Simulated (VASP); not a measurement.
```
SnS2
1.0
    1.83595    -3.17995     0.00000
    1.83595     3.17995     0.00000
    0.00000     0.00000     6.21858
Sn S
1 2
Direct
  0.00000   0.00000   0.00000
  0.33333   0.66667   0.23501
  0.66667   0.33333   0.76499
```

These are r2SCAN meta-GGA, VASP's PBE PAW potentials (set 64) (plane waves; VASP 6.6.1) values and carry that method's errors. Run with 400 eV cut-off, 13×13×7 Γ-centred mesh, Gaussian smearing of 0.010 eV, potentials Sn_d S.

Task: The job: SnS₂ (1T layered), 3 atoms, r2SCAN, optics run with many empty bands, 400 eV, 13×13×7 Γ-centred mesh. Roughly how much core time does it take on a busy server core?

Result: About 9 core-minutes (one run on a shared machine, a rough figure). It had 126 irreducible k-points, 51 bands, up to 1342 plane waves and 27 electronic steps.

The compound is SnS2 in the 1T layered structure. It was relaxed first, which changed the volume by +7 %.
